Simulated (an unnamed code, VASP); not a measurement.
# Cross-check of Hf2GeO6 (amorphous 67HfO2-33GeO2 (mol %)) between VASP and the unnamed code, part 2 of 3

Aim: how closely do two programs agree when they are given the same cell, functional and k mesh? Of the first pair: The structure shown is the start of the unnamed-code relaxation below; VASP solves that cell, so the two are compared at the walk's first step.

VASP 6.6.1 and the unnamed code.

So far. Step 3 (VASP: single point, PBE, start cell, pair 1): The run ends at a pressure of 21.41 GPa, with forces up to 1.5 eV/Å.

**4. Comparison**

Known differences besides the potentials themselves: the data sets hold 816 valence electrons in the unnamed code (on its PAW soft_1 files) and 560 in VASP; the cutoff is 420 eV in the unnamed code and 520 eV in VASP (PREC = Accurate, projectors in real space). Total energies have different zeros and are not compared.

Forces on 9 of the 72 atoms, those with the largest forces and the largest differences (eV/Å; atoms numbered as in POSCAR):

```csv
atom,"unnamed code x, y, z","VASP x, y, z"
Hf2,"0.732, -1.003, -0.161","0.763, -1.016, -0.083"
Hf7,"-0.911, 0.655, -0.680","-0.798, 0.705, -0.701"
O38,"0.827, -0.324, -0.198","0.702, -0.305, -0.066"
O40,"0.061, 0.520, 0.352","0.028, 0.454, 0.183"
O41,"-0.009, -0.179, 1.496","0.001, -0.175, 1.421"
O45,"-0.985, 0.942, -0.849","-0.853, 0.841, -0.782"
O47,"-1.563, -0.193, -0.355","-1.496, -0.259, -0.265"
O53,"1.351, 0.396, -0.619","1.209, 0.393, -0.680"
O60,"1.042, -0.018, -1.235","0.904, -0.010, -1.250"
```

The forces differ by 59 meV/Å r.m.s., which is 12.1 % of the r.m.s. force of 0.486 eV/Å (both taken over all components).

**5. The unnamed code: relaxation, PBE**

This run makes the geometry at which the two programs are then compared.

The structure compared here is the end of the unnamed-code relaxation.

This is the run of step 2 again, met here at its other cell.

**6. VASP: single point, PBE, relaxed atoms in a fixed cell, pair 2**

The same cell, functional, mesh and smearing now go to VASP, with its own data sets.

INCAR reads:

```
SYSTEM = Hf2GeO6
PREC = Accurate
ENCUT = 600
EDIFF = 1E-06
NELM = 120
ISMEAR = 0
SIGMA = 0.025
LREAL = Auto
ALGO = Normal
GGA = PE
NBANDS = 336
LASPH = .TRUE.
LORBIT = 11
LWAVE = .FALSE.
LCHARG = .FALSE.
ISIF = 2
GGA_COMPAT = .FALSE.
EFERMI = MIDGAP
NCORE = 2
```

POSCAR reads:

```
Hf2GeO6
1.0
   10.0733100000     -0.2939000000     -0.1726000000
   -0.2939000000      9.2060900000     -0.1082600000
   -0.1726000000     -0.1082600000      9.7800000000
Hf Ge O
16 8 48
Direct
    0.7874700000      0.8463000000      0.2146000000
    0.5019200000      0.6194400000      0.6949200000
    0.7540400000      0.3637600000      0.7100900000
    0.2926000000      0.9073300000      0.8455400000
    0.4835000000      0.3138200000      0.9108400000
    0.8457900000      0.1974000000      0.3821200000
    0.5208000000      0.6944200000      0.3262800000
    0.4736500000      0.0971100000      0.6350700000
    0.7602400000      0.6526400000      0.9357600000
    0.1746500000      0.8158800000      0.2197600000
    0.0052400000      0.1499900000      0.7222500000
    0.4752900000      0.2643400000      0.2748300000
    0.0766700000      0.5144900000      0.3943100000
    0.2004400000      0.1821200000      0.4364600000
    0.9875400000      0.9299800000      0.9727300000
    0.7173100000      0.4453900000      0.1997700000
    0.7479600000      0.8899500000      0.6761200000
    0.0107900000      0.6310600000      0.7492000000
    0.2240300000      0.4194600000      0.1242700000
    0.2321700000      0.4356200000      0.6842700000
    0.8091700000      0.6192700000      0.5000100000
    0.1465000000      0.8763300000      0.5486000000
    0.4650900000      0.9349700000      0.1230300000
    0.9245500000      0.2976500000      0.0298700000
    0.0985000000      0.3334900000      0.0253400000
    0.1769500000      0.2515300000      0.6468500000
    0.3999900000      0.4168800000      0.7280400000
    0.8709600000      0.5343000000      0.3453200000
    0.3590000000      0.4278600000      0.0204100000
    0.2045300000      0.9964300000      0.3362200000
    0.6777900000      0.6483500000      0.1322400000
    0.1195100000      0.0409800000      0.8435300000
    0.9761600000      0.5494300000      0.5720000000
    0.3973700000      0.1014700000      0.1523000000
    0.0401200000      0.2934300000      0.3907300000
    0.2714300000      0.3189000000      0.2735600000
    0.4634100000      0.6930600000      0.5099600000
    0.8611800000      0.2976800000      0.2024000000
    0.8441100000      0.5512300000      0.7709100000
    0.8982300000      0.2833900000      0.8422900000
    0.1300900000      0.5058700000      0.8055900000
    0.8494700000      0.9971400000      0.3500500000
    0.1214000000      0.7868400000      0.7061700000
    0.7126800000      0.7294600000      0.3846800000
    0.7817200000      0.8636200000      0.0091300000
    0.8665800000      0.9904300000      0.7794000000
    0.6779300000      0.5035900000      0.5656200000
    0.9831700000      0.8284300000      0.1712400000
    0.1225000000      0.7424500000      0.4185200000
    0.3064900000      0.9555700000      0.6117300000
    0.6027900000      0.2278000000      0.7521800000
    0.8645300000      0.7840600000      0.5932100000
    0.2354700000      0.4922200000      0.5148000000
    0.4101300000      0.2009000000      0.4689800000
    0.1609500000      0.5755700000      0.2086900000
    0.0534300000      0.0335900000      0.5416800000
    0.5918000000      0.2969900000      0.0865900000
    0.6111600000      0.4915500000      0.8545800000
    0.1929300000      0.8716800000      0.0218200000
    0.4702100000      0.8905700000      0.9535700000
    0.9657200000      0.7179100000      0.9069500000
    0.5979000000      0.9179900000      0.2418100000
    0.3618300000      0.7164800000      0.7751200000
    0.5179600000      0.4843500000      0.2801600000
    0.3754500000      0.7820400000      0.2070600000
    0.9283200000      0.1076700000      0.0506500000
    0.8359700000      0.4711100000      0.0321400000
    0.6623300000      0.2700200000      0.3563900000
    0.6245400000      0.9798800000      0.5874900000
    0.8542900000      0.2346000000      0.5880200000
    0.3885400000      0.1187700000      0.8240800000
    0.6568300000      0.7584000000      0.7715500000
```

KPOINTS reads:

```
Automatic mesh
0
Gamma
1 1 1
0 0 0
```

The projector-augmented-wave data sets are Hf_pv, Ge_d and O (PBE family, release 64).

Launch:

```console
mpirun -np 8 vasp_gam
```

Numbers of over 12 decimals in the logs are rounded to 6 here.

What it wrote:

```text
[... set-up lines as in an earlier step ...]
 entering main loop
       N       E                     dE             d eps       ncg     rms          rms(c)
DAV:   1     0.151804687653E+05    0.15180E+05   -0.25726E+05  1048   0.363E+03
DAV:   2     0.329939015732E+04   -0.11881E+05   -0.10733E+05   712   0.119E+03
DAV:   3    -0.274038526170E+03   -0.35734E+04   -0.33712E+04   760   0.358E+02
DAV:   4    -0.715740419610E+03   -0.44170E+03   -0.43287E+03   776   0.144E+02
[...]
DAV:  15    -0.629976641493E+03   -0.21904E-04   -0.11496E-04   776   0.250E-02    0.252E-02
DAV:  16    -0.629976651766E+03   -0.10273E-04   -0.22272E-05   752   0.108E-02    0.195E-02
DAV:  17    -0.629976652681E+03   -0.91516E-06   -0.42105E-06   656   0.863E-03
   1 F= -.62997665E+03 E0= -.62997665E+03  d E =0.000000E+00
```

From OUTCAR (step 6):

```text
 POSITION                                       TOTAL-FORCE (eV/Angst)
 -----------------------------------------------------------------------------------
      7.64666      7.53644      1.87125        -0.037324      0.043151      0.004979
      4.75400      5.47987      6.64263        -0.001136      0.028158      0.044682
      7.36621      3.05032      6.77515         0.039505      0.032268      0.053118
      2.53485      8.17543      8.12065         0.041178     -0.003200      0.019243
      4.62100      2.64835      8.79059         0.041289      0.085339     -0.057106
      8.39594      1.52734      3.56978         0.035147      0.064809     -0.016183
      4.98577      6.20451      3.02595         0.072387      0.009829      0.019406
      4.63307      0.68604      6.11872         0.003209     -0.008146      0.090375
      7.30481      5.68352      8.94986         0.039362     -0.063608     -0.053252
      1.48159      7.43594      2.03078        -0.034490      0.009239     -0.027339
     -0.11596      1.30109      7.04646        -0.072645     -0.084900     -0.018194
      4.66262      2.26410      2.57718        -0.015257      0.039970     -0.010600
      0.55305      4.67122      3.78742        -0.024920      0.028150      0.105902
      1.89024      1.57045      4.21427        -0.023887      0.012042     -0.034337
[...]
-----------------------------------------------------------------------------------
    total drift:                                0.003579     -0.006841      0.007455

  FREE ENERGIE OF THE ION-ELECTRON SYSTEM (eV)
  ---------------------------------------------------
  free  energy   TOTEN  =      -629.9766526811 eV

  energy  without entropy=     -629.9766526811  energy(sigma->0) =     -629.97665268

[... 1 part as in an earlier step ...]
```

The run ends at a pressure of 7.86 GPa, with forces up to 0.20 eV/Å.

**7. Differences**

What differs besides the data sets and the points named for the pairs above, as far as they apply: the data sets hold 816 valence electrons in the unnamed code (on its PAW soft_1 files) and 560 in VASP; the cutoff is 420 eV in the unnamed code and 600 eV in VASP (PREC = Accurate, projectors in real space). Total energies have different zeros and are not compared.

Both answers:

```csv
quantity,unnamed code,VASP,difference
pressure (GPa),9.99,7.86,+2.13
gap on the k mesh (eV),3.359,3.330,+0.029
```

Forces on 7 of the 72 atoms, those with the largest forces and the largest differences (eV/Å; atoms numbered as in POSCAR):

```csv
atom,"unnamed code x, y, z","VASP x, y, z"
O38,"0.002, 0.011, 0.005","-0.118, 0.036, 0.127"
O40,"-0.001, 0.005, 0.005","-0.021, -0.034, -0.163"
O45,"0.000, -0.010, 0.013","0.110, -0.136, 0.095"
O49,"-0.007, -0.026, -0.023","0.005, -0.106, -0.140"
O61,"0.004, 0.009, 0.023","-0.089, 0.139, 0.069"
O66,"0.008, -0.017, -0.004","0.083, -0.144, -0.089"
O67,"0.006, 0.010, -0.004","-0.132, 0.114, 0.043"
```

The forces differ by 62 meV/Å r.m.s., where the r.m.s. force is 0.012 eV/Å in the unnamed code and 0.064 eV/Å in VASP: the atoms lie near their places of rest in the unnamed code, so a percentage would say little (all taken over all components). A gap on the mesh is an upper bound, since the band edges may lie between its points; neither run holds spin-orbit coupling, which can move the band edges of a compound of Hf.

**8. The unnamed code: relaxation, PBE**

This run makes the geometry at which the two programs are then compared. The cell compared in this pair holds 945.96 Å³, against 905.71 Å³ for the pair before.

The structure compared here is the end of the unnamed-code relaxation.

input.yaml reads:

```yaml
crystal:
  lattice:
    - [10.22038, -0.2982, -0.17512]
    - [-0.2982, 9.3405, -0.10984]
    - [-0.17512, -0.10984, 9.9228]
  atoms:
    - { symbol: Hf, position: [0.7942, 0.82939, 0.21034] }
    - { symbol: Hf, position: [0.48937, 0.63773, 0.72202] }
    - { symbol: Hf, position: [0.76765, 0.35137, 0.69791] }
    - { symbol: Hf, position: [0.29121, 0.93182, 0.86049] }
    - { symbol: Hf, position: [0.47913, 0.33942, 0.91164] }
    - { symbol: Hf, position: [0.85131, 0.19984, 0.36762] }
    - { symbol: Hf, position: [0.52269, 0.68803, 0.34443] }
    - { symbol: Hf, position: [0.47017, 0.10989, 0.64404] }
    - { symbol: Hf, position: [0.76611, 0.6417, 0.92806] }
    - { symbol: Hf, position: [0.17359, 0.82996, 0.22606] }
    - { symbol: Hf, position: [0.00221, 0.13008, 0.70995] }
    - { symbol: Hf, position: [0.48117, 0.27736, 0.29352] }
    - { symbol: Hf, position: [0.07373, 0.51814, 0.39362] }
    - { symbol: Hf, position: [0.20062, 0.18522, 0.43142] }
    - { symbol: Hf, position: [0.98591, 0.92184, 0.9733] }
    - { symbol: Hf, position: [0.72314, 0.42978, 0.1848] }
    - { symbol: Ge, position: [0.73935, 0.88357, 0.68203] }
    - { symbol: Ge, position: [0.00658, 0.63218, 0.73814] }
    - { symbol: Ge, position: [0.21856, 0.41576, 0.13027] }
    - { symbol: Ge, position: [0.22078, 0.42909, 0.67804] }
    - { symbol: Ge, position: [0.8075, 0.61167, 0.49263] }
    - { symbol: Ge, position: [0.15581, 0.87478, 0.55562] }
    - { symbol: Ge, position: [0.46352, 0.92646, 0.15185] }
    - { symbol: Ge, position: [0.92638, 0.28839, 0.01318] }
    - { symbol: O, position: [0.09081, 0.34664, 0.03068] }
    - { symbol: O, position: [0.16857, 0.25008, 0.64278] }
    - { symbol: O, position: [0.38257, 0.44194, 0.73869] }
    - { symbol: O, position: [0.87355, 0.52357, 0.34347] }
    - { symbol: O, position: [0.34293, 0.42153, 0.01879] }
    - { symbol: O, position: [0.19487, 0.0151, 0.31639] }
    - { symbol: O, position: [0.72204, 0.62942, 0.12526] }
    - { symbol: O, position: [0.11287, 0.03081, 0.83717] }
    - { symbol: O, position: [0.97477, 0.56804, 0.5633] }
    - { symbol: O, position: [0.44318, 0.08799, 0.22497] }
    - { symbol: O, position: [0.04521, 0.29754, 0.3864] }
    - { symbol: O, position: [0.27854, 0.31364, 0.26798] }
    - { symbol: O, position: [0.48369, 0.68013, 0.53027] }
    - { symbol: O, position: [0.86737, 0.29208, 0.18934] }
    - { symbol: O, position: [0.84763, 0.5364, 0.76929] }
    - { symbol: O, position: [0.91561, 0.27339, 0.82426] }
    - { symbol: O, position: [0.12307, 0.51118, 0.789] }
    - { symbol: O, position: [0.83516, 0.00607, 0.32004] }
    - { symbol: O, position: [0.11867, 0.7846, 0.70066] }
    - { symbol: O, position: [0.71476, 0.71506, 0.37678] }
    - { symbol: O, position: [0.79199, 0.84955, 0.01111] }
    - { symbol: O, position: [0.86401, 0.98272, 0.76936] }
    - { symbol: O, position: [0.70037, 0.48265, 0.5595] }
    - { symbol: O, position: [0.98699, 0.82458, 0.16995] }
    - { symbol: O, position: [0.13725, 0.75221, 0.41852] }
    - { symbol: O, position: [0.30686, 0.96682, 0.61181] }
    - { symbol: O, position: [0.59643, 0.25961, 0.74256] }
    - { symbol: O, position: [0.84034, 0.77573, 0.59106] }
    - { symbol: O, position: [0.2239, 0.48749, 0.5141] }
    - { symbol: O, position: [0.40547, 0.2143, 0.4799] }
    - { symbol: O, position: [0.1633, 0.56821, 0.21806] }
    - { symbol: O, position: [0.06417, 0.02754, 0.53381] }
    - { symbol: O, position: [0.57101, 0.30993, 0.0882] }
    - { symbol: O, position: [0.58969, 0.51893, 0.87135] }
    - { symbol: O, position: [0.1874, 0.88266, 0.02849] }
    - { symbol: O, position: [0.44748, 0.92923, 0.98411] }
    - { symbol: O, position: [0.96035, 0.72116, 0.88837] }
    - { symbol: O, position: [0.60111, 0.863, 0.22609] }
    - { symbol: O, position: [0.36668, 0.75691, 0.78904] }
    - { symbol: O, position: [0.53112, 0.4932, 0.28222] }
    - { symbol: O, position: [0.36977, 0.78577, 0.2359] }
    - { symbol: O, position: [0.93325, 0.10474, 0.02873] }
    - { symbol: O, position: [0.81318, 0.43047, 0.00243] }
    - { symbol: O, position: [0.6729, 0.27399, 0.34322] }
    - { symbol: O, position: [0.61363, 0.98336, 0.6175] }
    - { symbol: O, position: [0.8573, 0.22159, 0.57493] }
    - { symbol: O, position: [0.3904, 0.13378, 0.82354] }
    - { symbol: O, position: [0.65888, 0.75586, 0.78214] }
kpoints:
  mp_grid: { grid: [1, 1, 1] }
hamiltonian:
  xc: pbe
  pseudopotentials: { kind: paw, paw: { folder: soft_1 } }
scf:
  occupations: { method: gaussian, width: 0.025 }
output:
  forces: true
  eigenvalues: true
  stress: true
relax:
  f_tol: 0.05
  max_steps: 70
```

Launch:

```console
dft run input.yaml --threads 4 --pin off --max-ram 8192MiB --backend cpu --events-out ev --progress --plain --runs-dir out
```

What it wrote:

```text
[...]
Crystal: 72 atoms, lattice volume = 945.961 Å³
Basis set: ecut = 420 eV, 18499 PW (Γ), exchange–correlation on 144×128×144 points (8 copies of the dense FFT grid, shifted against one another)
Bands: 490, of which v1, the nominal top of the filled ones, is band 408 counted from 1 (407 counted from 0)
Symmetry: 1 space group operations
[...]
k-points: 1
[...]
- { symbol: O, position: [0.172544, 0.250304, 0.645157] }
    - { symbol: O, position: [0.392383, 0.427149, 0.733570] }
    - { symbol: O, position: [0.869606, 0.524932, 0.346593] }
    - { symbol: O, position: [0.354457, 0.423547, 0.022094] }
    - { symbol: O, position: [0.198176, 0.00342789, 0.327299] }
    - { symbol: O, position: [0.689635, 0.643287, 0.128851] }
    - { symbol: O, position: [0.117576, 0.035444, 0.839400] }
[...]
- { symbol: O, position: [0.619628, 0.979148, 0.599893] }
    - { symbol: O, position: [0.855348, 0.232492, 0.584127] }
    - { symbol: O, position: [0.390876, 0.121477, 0.824497] }
    - { symbol: O, position: [0.658599, 0.756309, 0.776681] }
```

Wall time 3 min (4 threads of Arm Neoverse V2, shared host); peak memory 1.7 GiB.

(Part 2 of 3 ends here.)

[Lines on the potential files, build, host, timing and source positions are cut from VASP's logs without a mark.]

[Logs are printed without paths, hosts, clocks, repeated set-up lines and the standing remarks that a program may print on its own settings, such as how far it seeks lower states.]

[Hosts, paths, dates, database ids (printed as entryN), source tags and the programs' standing remarks are cut or masked in the printed files.]

[VASP runs that did not converge can be left out without a line of their own.]
